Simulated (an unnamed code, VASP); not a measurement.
# Cross-check of Sb between VASP and the unnamed code, part 2 of 2

Aim: how closely do two programs agree when they are given the same cell, functional and k mesh? The cell is taken from a series of runs on this material, whose earlier steps may have relaxed, scaled, displaced or heated it; both programs get it as it stands.

VASP 6.6.1 and the unnamed code.

So far: Starting point; VASP: zone-centre phonons, PBE, pair 1; the unnamed code: zone-centre phonons, PBE, pair 1.

## Step 4: Side by side

Known differences besides the potentials themselves: fixed occupations in the unnamed code, narrow Gaussian smearing in VASP; the unnamed code cuts the interaction across the vacuum, VASP repeats the sheet without a dipole correction; the data sets hold 30 valence electrons in the unnamed code (on its PAW soft_1 files) and 10 in VASP; the cutoff is 420 eV in the unnamed code and 500 eV in VASP. Total energies have different zeros and are not compared.

Compared:

| quantity | unnamed code | VASP | difference |
| --- | --- | --- | --- |
| optical mode 1 (cm⁻¹) | 156.3 | 158.2 | -1.21 % |
| optical mode 2 (cm⁻¹) | 158.0 | 159.9 | -1.18 % |
| optical mode 3 (cm⁻¹) | 195.8 | 199.1 | -1.68 % |

Modes are paired by rising frequency, not by their patterns, so a pair may set unlike modes beside each other; they are those without the splitting of longitudinal modes. Where the cell holds vacuum, a pressure given here is an average over it and none of the material.

## Step 5: VASP: zone-centre phonons, PBE, pair 2

Second derivatives magnify differences that forces hide, and they need a tight electronic threshold.

INCAR

```
SYSTEM = Sb
PREC = Accurate
ENCUT = 500
EDIFF = 1E-08
NELM = 120
ISMEAR = 0
SIGMA = 0.01
LREAL = .FALSE.
ALGO = Normal
GGA = PE
NBANDS = 11
LORBIT = 11
LWAVE = .FALSE.
LCHARG = .FALSE.
ISIF = 2
IBRION = 8
LASPH = .TRUE.
GGA_COMPAT = .FALSE.
EFERMI = MIDGAP
NELMDL = -8
KPAR = 2
```

POSCAR

```
Sb
1.0
    4.1232575468      0.0000000000      0.0000000000
   -2.0616287734      3.6422626975      0.0000000000
    0.0000000000      0.0000000000     27.0800000000
Sb
2
Direct
    0.3342004152      0.6684008302      0.3991613640
    0.6657995850      0.3315991700      0.3393910732
```

KPOINTS

```
Automatic mesh
0
Gamma
9 9 1
0 0 0
```

PAW data sets: Sb (PBE family, release 64).

Launch:

```
> mpirun -np 2 vasp_std
```

Numbers of over 12 decimals in the logs are rounded to 6 here.

Log:

```text
[... set-up lines as in an earlier step ...]
 entering main loop
       N       E                     dE             d eps       ncg     rms          rms(c)
DAV:   1     0.545341264186E+02    0.54534E+02   -0.23681E+03   550   0.526E+02
DAV:   2    -0.291125739945E+01   -0.57445E+02   -0.52462E+02   859   0.858E+01
DAV:   3    -0.805033246843E+01   -0.51391E+01   -0.51190E+01   804   0.333E+01
DAV:   4    -0.813807559500E+01   -0.87743E-01   -0.87718E-01   701   0.501E+00
[...]
DAV:  24    -0.809834090502E+01   -0.58314E-07    0.13288E-10   726   0.591E-05    0.487E-06
DAV:  25    -0.809834091987E+01   -0.14851E-07    0.75385E-10   549   0.239E-05    0.137E-06
DAV:  26    -0.809834092381E+01   -0.39395E-08    0.82520E-10   434   0.993E-06
   1 F= -.80983409E+01 E0= -.80983409E+01  d E =0.000000E+00
 Linear response reoptimize wavefunctions to high precision
DAV:   1    -0.809834092440E+01   -0.58867E-09    0.84538E-10   564   0.425E-06
DAV:   2    -0.809834092440E+01    0.29559E-11    0.84979E-10   443   0.923E-07
 Linear response DOF=           3
 Linear response progress:
[...]
RMM:   9    -0.233781492710E-01    0.44189E-07   -0.26829E-09  1039   0.995E-05    0.125E-05
RMM:  10    -0.233782056249E-01   -0.56354E-07   -0.10024E-09  1027   0.443E-05    0.270E-06
RMM:  11    -0.233782016229E-01    0.40021E-08   -0.18070E-10  1062   0.134E-05    0.135E-06
 first order change of Fermi-energy   0.85769E+00
 force on displaced ion       1 direction 2 :   0.000  -5.604  -0.121
 Linear response progress:
  Degree of freedom:   3/  3
       N       E                     dE             d eps       ncg     rms          rms(c)
RMM:   1    -0.421851299383E-01   -0.42185E-01    0.28323E-02  1077   0.113E+00
RMM:   2    -0.415999340680E-01    0.58520E-03   -0.16760E-03   926   0.237E-01    0.709E-02
RMM:   3    -0.413245233293E-01    0.27541E-03   -0.16972E-04   990   0.692E-02    0.414E-02
RMM:   4    -0.411036554136E-01    0.22087E-03   -0.14240E-04  1018   0.535E-02    0.123E-02
[...]
RMM:  18    -0.411319983318E-01    0.19018E-07    0.27009E-07  1068   0.139E-05    0.110E-06
RMM:  19    -0.411320013343E-01   -0.30024E-08    0.20954E-07   965   0.412E-06    0.107E-06
RMM:  20    -0.411320022751E-01   -0.94085E-09    0.45938E-08   843   0.206E-06    0.231E-07
 first order change of Fermi-energy   0.21164E+01
 force on displaced ion       1 direction 3 :  -0.000  -0.124  -8.875
 Linear response finished
```

OUTCAR, selected parts (step 5):

```text
  Total       -0.0811410     -0.5382896      0.1302576      0.0000000      0.0000552      0.0000000
  in kB       -0.3196616     -2.1206361      0.5131607      0.0000000      0.0002176      0.0000000
  external PRESSURE =      -0.6423790 kB  Pullay stress =       0.0000000 kB

 POSITION                                       TOTAL-FORCE (eV/Angst)
 -----------------------------------------------------------------------------------
      0.00000      2.43449     10.80929        -0.000000     -0.000145      0.081597
      2.06163      1.20777      9.19071         0.000000      0.000145     -0.081597
 -----------------------------------------------------------------------------------
    total drift:                               -0.000000      0.000000      0.000003

[... 1 part as in an earlier step ...]

[... 1 further part left out ...]
```

## Step 6: unnamed code: zone-centre phonons, PBE, pair 2

The same cell, functional and mesh now go to the unnamed code, which takes its cutoff from its data sets.

The cell is taken from a series of runs on this material, whose earlier steps may have relaxed, scaled, displaced or heated it; both programs get it as it stands.

input.yaml

```yaml
crystal:
  lattice:
    - [4.1232575468, 0.0, 0.0]
    - [-2.0616287734, 3.6422626975, 0.0]
    - [0.0, 0.0, 27.08]
  atoms:
    - { symbol: Sb, position: [0.334200415, 0.6684008301, 0.399161364] }
    - { symbol: Sb, position: [0.665799585, 0.3315991699, 0.3393910732] }
  periodic: [true, true, false]
kpoints:
  mp_grid: { grid: [9, 9, 1] }
hamiltonian:
  xc: pbe
  pseudopotentials: { kind: paw, paw: { folder: soft_1 } }
scf:
  occupations: { method: fixed }
output:
  eigenvalues: true
phonons:
  method: dfpt
```

Launch:

```
> dft run input.yaml --threads 4 --pin off --max-ram 16384MiB --backend cpu --events-out ev --progress --plain --runs-dir out
```

Log:

```text
[...]
Crystal: 2 atoms, lattice volume = 406.687 Å³
Basis set: ecut = 420 eV, 7829 PW (Γ), exchange–correlation on 60×60×384 points (8 copies of the dense FFT grid, shifted against one another)
Bands: 19, of which v1, the nominal top of the filled ones, is band 15 counted from 1 (14 counted from 0)
Symmetry: 4 space group operations
[...]
k-point 2: bands = [... 11 lower, -11.2762, -7.2438, -5.6337, -5.3196, -3.3228, -1.4850, -1.4458, -0.0502]
  k-point 24: bands = [... 11 lower, -12.0363, -7.5203, -7.4374, -5.6455, -2.5143, -2.3627, -1.2161, 0.7994]
[...]
ASR residual: 1.678e-4 → 0.000e0 eV/Å²; symmetrization residual: 2.012e-5 eV/Å²
[...]
ASR residual per site (eV/Å²): 1.45e-4 1.68e-4
  Γ frequencies (cm⁻¹): 0.00 0.00 0.00 156.27 158.01 195.77
[...]
[key lines of the parts left out:]
SCF converged after 9 iterations
Free energy (F): -12968.986388 eV
Fermi energy:    -4.881674 eV
```

Elapsed: 37 s, on 4 threads of Arm Neoverse V1, shared host; peak memory 1.1 GiB.

## Step 7: Comparison

What differs besides the data sets and the points named for the pairs above, as far as they apply: the data sets hold 30 valence electrons in the unnamed code (on its PAW soft_1 files) and 10 in VASP. Total energies have different zeros and are not compared.

Compared:

| quantity | unnamed code | VASP | difference |
| --- | --- | --- | --- |
| optical mode 1 (cm⁻¹) | 156.3 | 158.1 | -1.19 % |
| optical mode 2 (cm⁻¹) | 158.0 | 159.9 | -1.20 % |
| optical mode 3 (cm⁻¹) | 195.8 | 199.2 | -1.70 % |

Modes are paired by rising frequency, not by their patterns, so a pair may set unlike modes beside each other; they are those without the splitting of longitudinal modes. Where the cell holds vacuum, a pressure given here is an average over it and none of the material.

## Step 8: VASP: zone-centre phonons, PBE, pair 3

Second derivatives magnify differences that forces hide, and they need a tight electronic threshold.

INCAR is that of step 5.

POSCAR

```
Sb
1.0
    4.2469552732      0.0000000000      0.0000000000
   -2.1234776366      3.5708457818      0.0000000000
    0.0000000000      0.0000000000     27.0800000000
Sb
2
Direct
    0.3319884067      0.6639768134      0.3990249117
    0.6680115933      0.3360231866      0.3395275255
```

KPOINTS is that of step 5.

Launch:

```
> mpirun -np 2 vasp_std
```

Log:

```text
[... set-up lines as in an earlier step ...]
 entering main loop
       N       E                     dE             d eps       ncg     rms          rms(c)
DAV:   1     0.551655248870E+02    0.55166E+02   -0.24298E+03   550   0.535E+02
DAV:   2    -0.312158270488E+01   -0.58287E+02   -0.52217E+02   887   0.830E+01
DAV:   3    -0.804629909358E+01   -0.49247E+01   -0.49130E+01   792   0.330E+01
DAV:   4    -0.812990199889E+01   -0.83603E-01   -0.83574E-01   676   0.510E+00
[...]
DAV:  24    -0.809137161413E+01   -0.53760E-07    0.21056E-10   723   0.561E-05    0.469E-06
DAV:  25    -0.809137163311E+01   -0.18979E-07    0.70029E-10   542   0.275E-05    0.150E-06
DAV:  26    -0.809137163638E+01   -0.32735E-08    0.82691E-10   425   0.830E-06
   1 F= -.80913716E+01 E0= -.80913716E+01  d E =0.000000E+00
 Linear response reoptimize wavefunctions to high precision
DAV:   1    -0.809137163724E+01   -0.86027E-09    0.83638E-10   518   0.473E-06
DAV:   2    -0.809137163723E+01    0.61391E-11    0.84338E-10   464   0.108E-06
 Linear response DOF=           3
 Linear response progress:
[...]
RMM:   9    -0.232285610145E-01    0.51201E-07   -0.84763E-10  1033   0.997E-05    0.124E-05
RMM:  10    -0.232286258137E-01   -0.64799E-07   -0.91820E-10  1014   0.428E-05    0.339E-06
RMM:  11    -0.232286191942E-01    0.66195E-08   -0.17320E-10  1051   0.142E-05    0.116E-06
 first order change of Fermi-energy  -0.49548E+00
 force on displaced ion       1 direction 2 :  -0.000  -5.692   0.194
 Linear response progress:
  Degree of freedom:   3/  3
       N       E                     dE             d eps       ncg     rms          rms(c)
RMM:   1    -0.419872806331E-01   -0.41987E-01    0.28354E-02  1081   0.113E+00
RMM:   2    -0.414117884091E-01    0.57549E-03   -0.16615E-03   932   0.237E-01    0.701E-02
RMM:   3    -0.411384509682E-01    0.27334E-03   -0.17414E-04   994   0.689E-02    0.409E-02
RMM:   4    -0.409180118198E-01    0.22044E-03   -0.15498E-04  1020   0.535E-02    0.121E-02
[...]
RMM:  17    -0.409445245269E-01   -0.19711E-07   -0.16065E-07  1070   0.165E-05    0.670E-06
RMM:  18    -0.409444972154E-01    0.27312E-07   -0.68463E-08  1057   0.138E-05    0.124E-06
RMM:  19    -0.409445022082E-01   -0.49928E-08   -0.50615E-08   953   0.342E-06    0.102E-06
 first order change of Fermi-energy   0.21309E+01
 force on displaced ion       1 direction 3 :  -0.000   0.191  -8.746
 Linear response finished
```

From OUTCAR (step 8):

```text
  Total       -0.7907539     -0.1540207      0.1276544      0.0000000     -0.0015809      0.0000000
  in kB       -3.0849953     -0.6008862      0.4980223      0.0000000     -0.0061677      0.0000000
  external PRESSURE =      -1.0626197 kB  Pullay stress =       0.0000000 kB

 POSITION                                       TOTAL-FORCE (eV/Angst)
 -----------------------------------------------------------------------------------
      0.00000      2.37096     10.80559         0.000000     -0.000882      0.080392
      2.12348      1.19989      9.19441        -0.000000      0.000882     -0.080392
 -----------------------------------------------------------------------------------
    total drift:                               -0.000000      0.000000      0.000003

[... 1 part as in an earlier step ...]

[... 1 further part left out ...]
```

## Step 9: unnamed code: zone-centre phonons, PBE, pair 3

The same cell, functional and mesh now go to the unnamed code, which takes its cutoff from its data sets.

The cell is taken from a series of runs on this material, whose earlier steps may have relaxed, scaled, displaced or heated it; both programs get it as it stands.

input.yaml, the sections that differ from step 6:

```yaml
crystal:
  lattice:
    - [4.2469552732, 0.0, 0.0]
    - [-2.1234776366, 3.5708457818, 0.0]
    - [0.0, 0.0, 27.08]
  atoms:
    - { symbol: Sb, position: [0.3319884067, 0.6639768134, 0.3990249117] }
    - { symbol: Sb, position: [0.6680115933, 0.3360231866, 0.3395275255] }
  periodic: [true, true, false]
# kpoints, hamiltonian, scf, output, phonons: as in step 6
```

Launch:

```
> dft run input.yaml --threads 4 --pin off --max-ram 16384MiB --backend cpu --events-out ev --progress --plain --runs-dir out
```

Log:

```text
[...]
Crystal: 2 atoms, lattice volume = 410.674 Å³
Basis set: ecut = 420 eV, 7955 PW (Γ), exchange–correlation on 60×60×384 points (8 copies of the dense FFT grid, shifted against one another)
Bands: 19, of which v1, the nominal top of the filled ones, is band 15 counted from 1 (14 counted from 0)
Symmetry: 4 space group operations
[...]
k-point 2: bands = [... 11 lower, -11.2383, -7.1402, -5.9125, -5.2624, -3.5414, -1.6032, -1.4387, -0.0190]
  k-point 24: bands = [... 11 lower, -12.0546, -7.4720, -7.4030, -5.6754, -2.5188, -2.2835, -1.0164, 0.9640]
[...]
ASR residual: 1.320e-4 → 0.000e0 eV/Å²; symmetrization residual: 1.788e-5 eV/Å²
[...]
ASR residual per site (eV/Å²): 1.32e-4 1.22e-4
  Γ frequencies (cm⁻¹): 0.00 0.00 0.00 154.78 157.44 194.50
[...]
[key lines of the parts left out:]
SCF converged after 9 iterations
Free energy (F): -12968.979658 eV
Fermi energy:    -4.903885 eV
```

Elapsed: 34 s, on 4 threads of Arm Neoverse V1, shared host; peak memory 1.2 GiB.

## Step 10: Comparison

What differs besides the data sets and the points named for the pairs above, as far as they apply: the data sets hold 30 valence electrons in the unnamed code (on its PAW soft_1 files) and 10 in VASP. Total energies have different zeros and are not compared.

Both answers:

| quantity | unnamed code | VASP | difference |
| --- | --- | --- | --- |
| optical mode 1 (cm⁻¹) | 154.8 | 156.6 | -1.19 % |
| optical mode 2 (cm⁻¹) | 157.4 | 159.3 | -1.16 % |
| optical mode 3 (cm⁻¹) | 194.5 | 197.8 | -1.66 % |

Modes are paired by rising frequency, not by their patterns, so a pair may set unlike modes beside each other; they are those without the splitting of longitudinal modes. Where the cell holds vacuum, a pressure given here is an average over it and none of the material.

## Step 11: Results

* r.m.s. difference of the optical zone-centre modes, each program's sorted by frequency (zone-centre phonons, PBE, pair 1): 2.5 cm⁻¹
* difference in optical mode 3 (zone-centre phonons, PBE, pair 1): -1.7 %
* r.m.s. difference of the optical zone-centre modes, each program's sorted by frequency (zone-centre phonons, PBE, pair 2): 2.5 cm⁻¹
* difference in optical mode 3 (zone-centre phonons, PBE, pair 2): -1.7 %
* r.m.s. difference of the optical zone-centre modes, each program's sorted by frequency (zone-centre phonons, PBE, pair 3): 2.4 cm⁻¹
* difference in optical mode 3 (zone-centre phonons, PBE, pair 3): -1.7 %

In words: The r.m.s. difference of the optical zone-centre modes, each program's sorted by frequency is 2.5 cm⁻¹ (zone-centre phonons, PBE, pair 1). The data sets hold unlike numbers of valence electrons (30 in the unnamed code and 10 in VASP), so part of the differences may come from the potentials. Among the rows given in per cent, the largest difference of the zone-centre phonons, PBE, pair 1 pair is in optical mode 3, -1.7 %. Among the rows given in per cent, the largest difference of the zone-centre phonons, PBE, pair 2 pair is in optical mode 3, -1.7 %. Among the rows given in per cent, the largest difference of the zone-centre phonons, PBE, pair 3 pair is in optical mode 3, -1.7 %. 1 further pair of this series is not shown here. Such differences can come from data sets, numerical settings and the points named under the comparisons, not from the functional's error against experiment.

[Lines on the potential files, build, host, timing and source positions are cut from VASP's logs without a mark.]

[Logs are printed without paths, hosts, clocks, repeated set-up lines and the standing remarks that a program may print on its own settings, such as how far it seeks lower states.]

[Hosts, paths, dates, database ids (printed as entryN), source tags and the programs' standing remarks are cut or masked in the printed files.]

[VASP runs that did not converge can be left out without a line of their own.]
